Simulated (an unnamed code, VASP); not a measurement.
# Cu (Cu(111) film of 5 layers): VASP beside the unnamed code, part 2 of 3

Aim: how closely do two programs agree when they are given the same cell, functional and k mesh? The cell is taken from a series of runs on this material, whose earlier steps may have relaxed, scaled, displaced or heated it; both programs get it as it stands.

VASP 6.6.1 and the unnamed code.

So far: The structure; VASP: zone-centre phonons, PBE.

### 2. VASP: zone-centre phonons, PBE (continued)

Level of this step: PBE; plane waves and PAW (Cu) (VASP).

Parts of OUTCAR (step 2):

```text
ion  position               nearest neighbor table
   1  1.000  0.000  0.136-   2 2.55   2 2.55   2 2.55
   2  0.333  0.667  0.187-   3 2.55   3 2.55   3 2.55   1 2.55   1 2.55   1 2.55
   3  0.667  0.333  0.239-   2 2.55   4 2.55   2 2.55   4 2.55   2 2.55   4 2.55
   4  1.000  0.000  0.290-   3 2.55   3 2.55   3 2.55   5 2.55   5 2.55   5 2.55
   5  0.333  0.667  0.342-   4 2.55   4 2.55   4 2.55

  LATTYP: Found a hexagonal cell.
 ALAT       =     2.5449682871
 C/A-ratio  =    15.9034899225

 Subroutine GETGRP returns: Found 12 space group operations
 (whereof  6 operations were pure point group operations)

The static configuration has the point symmetry C_3v.
 The point group associated with its full space group is D_3d.

 Found     10 irreducible k-points:

   k-points           NKPTS =     10   k-points in BZ     NKDIM =     10   number of bands    NBANDS=     34

   dimension x,y,z NGX =    20 NGY =   20 NGZ =  324
   dimension x,y,z NGXF=    40 NGYF=   40 NGZF=  648

   ENCUT  =  600.0 eV  44.10 Ry    6.64 a.u.   5.08  5.08 80.84*2*pi/ulx,y,z

   NELECT =      55.0000    total number of electrons

 k-points in reciprocal lattice and weights: Automatic mesh
   0.00000000  0.00000000  0.00000000       0.016
   0.12500000 -0.00000000  0.00000000       0.094
   0.25000000 -0.00000000  0.00000000       0.094
   0.37500000 -0.00000000  0.00000000       0.094
   0.50000000 -0.00000000  0.00000000       0.047
   0.12500000  0.12500000  0.00000000       0.094
   0.25000000  0.12500000  0.00000000       0.188
   0.37500000  0.12500000  0.00000000       0.188
   0.25000000  0.25000000  0.00000000       0.094
   0.37500000  0.25000000  0.00000000       0.094

 average (electrostatic) potential at core
       1 -72.7260       2 -72.9227       3 -72.8317       4 -72.9227       5 -72.7261

  Total        0.0828581      0.0828581      0.1560117      0.0000000      0.0000000      0.0000000
  in kB        0.5847567      0.5847567      1.1010258      0.0000000      0.0000000      0.0000000
  external PRESSURE =       0.7568464 kB  Pullay stress =       0.0000000 kB

  energy-cutoff  :      600.00
  volume of cell :      227.02
      direct lattice vectors                 reciprocal lattice vectors
     2.544968287  0.000000000  0.000000000     0.392932205  0.226859514  0.000000000
    -1.272484144  2.204007188  0.000000000     0.000000000  0.453719028  0.000000000
     0.000000000  0.000000000 40.473877507     0.000000000  0.000000000  0.024707294

 POSITION                                       TOTAL-FORCE (eV/Angst)
 -----------------------------------------------------------------------------------
      2.54497      0.00000      5.49340         0.000000      0.000000     -0.040549
      0.00000      1.46934      7.58283        -0.000000     -0.000000      0.040082
      1.27248      0.73467      9.66847        -0.000000      0.000000      0.000000
      2.54497      0.00000     11.75411         0.000000     -0.000000     -0.040082
      0.00000      1.46934     13.84354        -0.000000     -0.000000      0.040549
 -----------------------------------------------------------------------------------
    total drift:                                0.000002     -0.000001     -0.000504

 Eigenvectors and eigenvalues of the dynamical matrix
 ----------------------------------------------------

   1 f  =    7.205884 THz    45.275906 2PiTHz  240.362428 cm-1    29.801130 meV
             X         Y         Z           dx          dy          dz
      2.544968  0.000000  5.493397     0.000000    0.000000    0.171413
      0.000000  1.469338  7.582828     0.000000    0.000000   -0.501357
      1.272484  0.734669  9.668470    -0.000000   -0.000000    0.662207
      2.544968  0.000000 11.754112     0.000000    0.000000   -0.501357
      0.000000  1.469338 13.843543    -0.000000   -0.000000    0.171413

   2 f  =    6.127494 THz    38.500181 2PiTHz  204.391204 cm-1    25.341268 meV
             X         Y         Z           dx          dy          dz
      2.544968  0.000000  5.493397    -0.000000    0.000000    0.376613
      0.000000  1.469338  7.582828     0.000000    0.000000   -0.598467
      1.272484  0.734669  9.668470     0.000000   -0.000000   -0.000000
      2.544968  0.000000 11.754112    -0.000000    0.000000    0.598467
      0.000000  1.469338 13.843543     0.000000   -0.000000   -0.376613

   3 f  =    4.395707 THz    27.619040 2PiTHz  146.624997 cm-1    18.179174 meV
             X         Y         Z           dx          dy          dz
      2.544968  0.000000  5.493397    -0.000000   -0.000000    0.520344
      0.000000  1.469338  7.582828    -0.000000    0.000000   -0.219508
      1.272484  0.734669  9.668470     0.000000   -0.000000   -0.601762
      2.544968  0.000000 11.754112    -0.000000    0.000000   -0.219508
      0.000000  1.469338 13.843543     0.000000   -0.000000    0.520344

   4 f  =    3.385141 THz    21.269467 2PiTHz  112.916145 cm-1    13.999811 meV
             X         Y         Z           dx          dy          dz
      2.544968  0.000000  5.493397    -0.162102   -0.063207   -0.000000
      0.000000  1.469338  7.582828     0.463870    0.180874    0.000000
      1.272484  0.734669  9.668470    -0.620580   -0.241978    0.000000
      2.544968  0.000000 11.754112     0.463870    0.180874    0.000000
      0.000000  1.469338 13.843543    -0.162102   -0.063207    0.000000

   5 f  =    3.385141 THz    21.269467 2PiTHz  112.916145 cm-1    13.999811 meV
             X         Y         Z           dx          dy          dz
      2.544968  0.000000  5.493397     0.063207   -0.162102   -0.000000
      0.000000  1.469338  7.582828    -0.180874    0.463870    0.000000
      1.272484  0.734669  9.668470     0.241978   -0.620580    0.000000
      2.544968  0.000000 11.754112    -0.180874    0.463870    0.000000
      0.000000  1.469338 13.843543     0.063207   -0.162102   -0.000000

   6 f  =    2.738090 THz    17.203926 2PiTHz   91.332847 cm-1    11.323825 meV
             X         Y         Z           dx          dy          dz
      2.544968  0.000000  5.493397    -0.361959   -0.141132    0.000000
      0.000000  1.469338  7.582828     0.550456    0.214630    0.000000
      1.272484  0.734669  9.668470    -0.000000   -0.000000   -0.000000
      2.544968  0.000000 11.754112    -0.550456   -0.214630   -0.000000
      0.000000  1.469338 13.843543     0.361959    0.141132   -0.000000

   7 f  =    2.738090 THz    17.203926 2PiTHz   91.332847 cm-1    11.323825 meV
             X         Y         Z           dx          dy          dz
      2.544968  0.000000  5.493397    -0.141132    0.361959   -0.000000
      0.000000  1.469338  7.582828     0.214630   -0.550456   -0.000000
      1.272484  0.734669  9.668470    -0.000000    0.000000   -0.000000
      2.544968  0.000000 11.754112    -0.214630    0.550456    0.000000
      0.000000  1.469338 13.843543     0.141132   -0.361959    0.000000

   8 f  =    2.605548 THz    16.371138 2PiTHz   86.911710 cm-1    10.775674 meV
             X         Y         Z           dx          dy          dz
      2.544968  0.000000  5.493397     0.000000   -0.000000   -0.598467
      0.000000  1.469338  7.582828    -0.000000    0.000000   -0.376613
      1.272484  0.734669  9.668470    -0.000000    0.000000    0.000000
      2.544968  0.000000 11.754112     0.000000   -0.000000    0.376613
      0.000000  1.469338 13.843543     0.000000   -0.000000    0.598467

   9 f  =    1.966940 THz    12.358646 2PiTHz   65.610043 cm-1     8.134605 meV
             X         Y         Z           dx          dy          dz
      2.544968  0.000000  5.493397     0.498696    0.194450   -0.000000
      0.000000  1.469338  7.582828    -0.190784   -0.074390   -0.000000
      1.272484  0.734669  9.668470    -0.545744   -0.212794   -0.000000
      2.544968  0.000000 11.754112    -0.190784   -0.074390    0.000000
      0.000000  1.469338 13.843543     0.498696    0.194450    0.000000

  10 f  =    1.966940 THz    12.358646 2PiTHz   65.610043 cm-1     8.134605 meV
             X         Y         Z           dx          dy          dz
      2.544968  0.000000  5.493397     0.194450   -0.498696    0.000000
      0.000000  1.469338  7.582828    -0.074390    0.190784    0.000000
      1.272484  0.734669  9.668470    -0.212794    0.545744   -0.000000
      2.544968  0.000000 11.754112    -0.074390    0.190784   -0.000000
      0.000000  1.469338 13.843543     0.194450   -0.498696   -0.000000

  11 f  =    1.113655 THz     6.997301 2PiTHz   37.147536 cm-1     4.605705 meV
             X         Y         Z           dx          dy          dz
      2.544968  0.000000  5.493397    -0.550452   -0.214641   -0.000000
      0.000000  1.469338  7.582828    -0.361956   -0.141139   -0.000000
      1.272484  0.734669  9.668470     0.000000    0.000000   -0.000000
      2.544968  0.000000 11.754112     0.361956    0.141139    0.000000
      0.000000  1.469338 13.843543     0.550452    0.214641    0.000000

  12 f  =    1.113655 THz     6.997301 2PiTHz   37.147536 cm-1     4.605705 meV
             X         Y         Z           dx          dy          dz
      2.544968  0.000000  5.493397    -0.214641    0.550452   -0.000000
      0.000000  1.469338  7.582828    -0.141139    0.361956   -0.000000
      1.272484  0.734669  9.668470     0.000000   -0.000000   -0.000000
      2.544968  0.000000 11.754112     0.141139   -0.361956   -0.000000
      0.000000  1.469338 13.843543     0.214641   -0.550452   -0.000000

  13 f/i=    0.007477 THz     0.046977 2PiTHz    0.249394 cm-1     0.030921 meV
             X         Y         Z           dx          dy          dz
      2.544968  0.000000  5.493397    -0.000000    0.000000    0.447057
      0.000000  1.469338  7.582828    -0.000000    0.000000    0.447725
      1.272484  0.734669  9.668470    -0.000000    0.000000    0.446502
      2.544968  0.000000 11.754112    -0.000000    0.000000    0.447725
      0.000000  1.469338 13.843543    -0.000000    0.000000    0.447057

  14 f/i=    0.071772 THz     0.450954 2PiTHz    2.394042 cm-1     0.296823 meV
             X         Y         Z           dx          dy          dz
      2.544968  0.000000  5.493397     0.155228   -0.398902    0.000000
      0.000000  1.469338  7.582828     0.166256   -0.427242    0.000000
      1.272484  0.734669  9.668470     0.167451   -0.430313    0.000000
      2.544968  0.000000 11.754112     0.166256   -0.427242    0.000000
      0.000000  1.469338 13.843543     0.155228   -0.398902    0.000000

  15 f/i=    0.071772 THz     0.450954 2PiTHz    2.394042 cm-1     0.296823 meV
             X         Y         Z           dx          dy          dz
      2.544968  0.000000  5.493397    -0.398902   -0.155228    0.000000
      0.000000  1.469338  7.582828    -0.427242   -0.166256    0.000000
      1.272484  0.734669  9.668470    -0.430313   -0.167451    0.000000
      2.544968  0.000000 11.754112    -0.427242   -0.166256    0.000000
      0.000000  1.469338 13.843543    -0.398902   -0.155228    0.000000

 ELASTIC MODULI CONTR FROM IONIC RELAXATION (kBar)
 Direction    XX          YY          ZZ          XY          YZ          ZX
 --------------------------------------------------------------------------------
 XX         -81.9929     -9.0101   -164.3141     -0.0000     62.9288      0.0000
 YY          -9.0101    -81.9929   -164.3141     -0.0000    -62.9288     -0.0000
 ZZ        -164.3141   -164.3141   -595.6272     -0.0000     -0.0000     -0.0000
 XY          -0.0000     -0.0000     -0.0000    -36.4914     -0.0000     38.4804
 YZ          62.9288    -62.9288     -0.0000     -0.0000   -110.3337     -0.0000
 ZX           0.0000     -0.0000     -0.0000     38.4804     -0.0000    -40.6413
 --------------------------------------------------------------------------------
```

This run has no spin polarisation. Its electron count is odd, so without a moment it is a metal by construction.

[end of part 2 of 3]

[Lines on the potential files, build, host, timing and source positions are cut from VASP's logs without a mark.]

[Logs are printed without paths, hosts, clocks, repeated set-up lines and the standing remarks that a program may print on its own settings, such as how far it seeks lower states.]

[Hosts, paths, dates, database ids (printed as entryN), source tags and the programs' standing remarks are cut or masked in the printed files.]

[VASP runs that did not converge can be left out without a line of their own.]
